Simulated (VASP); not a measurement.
Computed with LDA (Ceperley-Alder, Perdew-Zunger), VASP's LDA PAW potentials (set 64) (plane waves; VASP).

The input files of a VASP run:

**INCAR**
```
NELM = 100
LASPH = .TRUE.
ALGO = Normal   ! blocked Davidson
PREC = Accurate
SYSTEM = Na2S
ISIF = 3   ! ions, shape and volume
EDIFF = 1E-6   ! SCF stop (eV)
ENCUT = 500
LWAVE = .FALSE.
LCHARG = .FALSE.
ISMEAR = 0   ! Gaussian
LREAL = .FALSE.   ! projection in real space or not
NSW = 40   ! most ionic steps
SIGMA = 0.05   ! width (eV)
EDIFFG = -0.02   ! ionic stop
PSTRESS = 50   ! kbar
IBRION = 2
```

File POSCAR:
```
Na2S
1
   -0.0000000000     3.0740824480     3.0740824480
    3.0740824480    -0.0000000000     3.0740824480
    3.0740824480     3.0740824480     0.0000000000
Na S
2 1
Direct
  0.2500000000   0.2500000000   0.2500000000
  0.7500000000   0.7500000000   0.7500000000
  0.0000000000   0.0000000000   0.0000000000
```

File KPOINTS:
```
Automatic mesh
0
Gamma
6 6 6
0 0 0
```

POTCAR, in this order: Na_pv S (LDA.64 set). Program: vasp_std.

Q: Predict the energy per atom (σ→0, without the pressure–volume term), band gap (on the k-mesh).

A: 
| Item | Value |
|---|---|
| energy per atom (σ→0) | -3.605 eV/atom |
| band gap (on the k-mesh) | 2.90 eV |

**OSZICAR**
```
...
DAV:   6    -0.108989206562E+02    0.75669E+00   -0.16184E+00   574   0.760E+00    0.331E+00
DAV:   7    -0.108229386025E+02    0.75982E-01   -0.21658E-01   472   0.256E+00    0.194E+00
DAV:   8    -0.108140474176E+02    0.88912E-02   -0.10264E-02   502   0.117E+00    0.309E-01
DAV:   9    -0.108142844494E+02   -0.23703E-03   -0.30675E-03   574   0.573E-01    0.915E-02
DAV:  10    -0.108141767759E+02    0.10767E-03   -0.82741E-04   504   0.209E-01    0.355E-02
DAV:  11    -0.108141779228E+02   -0.11469E-05   -0.35725E-05   508   0.762E-02    0.252E-02
DAV:  12    -0.108141777639E+02    0.15883E-06   -0.27454E-06   526   0.139E-02
   1 F= -.90010185E+01 E0= -.90010185E+01  d E =-.900102E+01
```

The compound is Na2S in the antifluorite structure. It was relaxed first under an external pressure of 5 GPa. F and E0 in the last line of the OSZICAR are enthalpies: they include the pressure–volume term, which the energy per atom in the table leaves out.
